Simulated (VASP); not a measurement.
Computed with PBE GGA, VASP's PBE PAW potentials (set 64) (plane waves; VASP).

A VASP calculation is set up with these files.

**POSCAR**
```
CdI2
1
    2.1683913087    -3.7557642243    -0.0000000000
    2.1683913087     3.7557642243     0.0000000000
   -0.0000000000     0.0000000000     7.5628101619
Cd I
1 2
Direct
  1.0000000000   0.0000000000   0.0000000000
  0.3333330000   0.6666670000   0.2275839450
  0.6666670000   0.3333330000   0.7724160550
```

**INCAR**
```
SYSTEM=CdI2
PREC=Accurate; ENCUT=520; LREAL=.FALSE.
LASPH=.TRUE.; ICHARG=11
EDIFF=1E-6; NELM=100; ALGO=Normal
LMAXMIX=4
ISMEAR=0; SIGMA=0.05
GGA=PE
LWAVE=.FALSE.; LCHARG=.FALSE.
```

KPOINTS:
```
k-points along high-symmetry lines
10
Line-mode
Reciprocal
  0.000000   0.000000   0.000000 ! GAMMA
  0.500000  -0.000000   0.000000 ! M

  0.500000  -0.000000   0.000000 ! M
  0.333333   0.333333   0.000000 ! K

  0.333333   0.333333   0.000000 ! K
  0.000000   0.000000   0.000000 ! GAMMA

  0.000000   0.000000   0.000000 ! GAMMA
  0.000000   0.000000   0.500000 ! A

  0.000000   0.000000   0.500000 ! A
  0.500000  -0.000000   0.500000 ! L

  0.500000  -0.000000   0.500000 ! L
  0.333333   0.333333   0.500000 ! H

  0.333333   0.333333   0.500000 ! H
  0.000000   0.000000   0.500000 ! A

  0.500000  -0.000000   0.500000 ! L
  0.500000  -0.000000   0.000000 ! M

  0.333333   0.333333   0.500000 ! H
  0.333333   0.333333   0.000000 ! K
```

POTCAR, in this order: Cd I (PBE.64 set). Program: vasp_std. Read from the step before: CHGCAR.

The resulting files:

OSZICAR:
```
       N       E                     dE             d eps       ncg     rms          rms(c)
DAV:   1     0.163808054040E+03    0.16381E+03   -0.11458E+04  3060   0.128E+03
DAV:   2     0.432666585197E+01   -0.15948E+03   -0.15659E+03  3838   0.276E+02
DAV:   3    -0.487372326481E+01   -0.92004E+01   -0.91845E+01  3537   0.676E+01
DAV:   4    -0.502813092844E+01   -0.15441E+00   -0.15438E+00  4699   0.808E+00
DAV:   5    -0.502889850924E+01   -0.76758E-03   -0.76757E-03  3842   0.569E-01
DAV:   6    -0.502891498045E+01   -0.16471E-04   -0.16471E-04  4745   0.660E-02
DAV:   7    -0.502891506620E+01   -0.85756E-07   -0.85791E-07  3468   0.475E-03
   1 F= -.50289151E+01 E0= -.50289151E+01  d E =-.363410E-15
```

File OUTCAR:
```
 val. band max:        0.7862411444   @ k =   0.1667   0.0000   0.0000

 cond. band min:       3.1999637211   @ k =   0.5000   0.0000   0.5000



 k-point     1 :       0.0000    0.0000    0.0000
  band No.  band energies     occupation
      1     -10.9558      2.00000
      2     -10.4439      2.00000
      3      -6.6421      2.00000
      4      -6.6421      2.00000
      5      -6.5331      2.00000
      6      -6.4709      2.00000
      7      -6.4709      2.00000
      8      -2.4426      2.00000
      9       0.4800      2.00000
     10       0.5391      2.00000
     11       0.5391      2.00000
     12       0.7406      2.00000
     13       0.7406      2.00000
     14       3.2366      0.00000
     15       5.3303      0.00000
     16       7.0745      0.00000
     17       7.0745      0.00000

 k-point     2 :       0.0556    0.0000    0.0000
  band No.  band energies     occupation
      1     -10.9428      2.00000
      2     -10.4413      2.00000
      3      -6.6400      2.00000
      4      -6.6355      2.00000
      5      -6.5306      2.00000
      6      -6.4716      2.00000
      7      -6.4706      2.00000
      8      -2.4342      2.00000
      9       0.3760      2.00000
     10       0.4803      2.00000
     11       0.4820      2.00000
     12       0.6738      2.00000
     13       0.7613      2.00000
     14       3.3586      0.00000
     15       5.4549      0.00000
     16       6.8851      0.00000
     17       7.1209      0.00000

 k-point     3 :       0.1111    0.0000    0.0000
  band No.  band energies     occupation
      1     -10.9046      2.00000
      2     -10.4341      2.00000
      3      -6.6342      2.00000
      4      -6.6164      2.00000
      5      -6.5234      2.00000
      6      -6.4735      2.00000
      7      -6.4695      2.00000
      8      -2.4120      2.00000
      9       0.0115      2.00000
     10       0.3498      2.00000
     11       0.4213      2.00000
     12       0.5237      2.00000
...
```

The density is held fixed in this step, so its total energy and stress have no physical meaning. Without a dispersion term in the relaxation, distances and binding between the weakly bound layers, chains or molecules are unreliable, and so is what depends on them. Unless said otherwise, spin-orbit coupling is left out, though it shifts the bands of the heavy elements here.

The compound is CdI2 in the 1T layered structure. It was relaxed first, which changed the volume by +15 %.
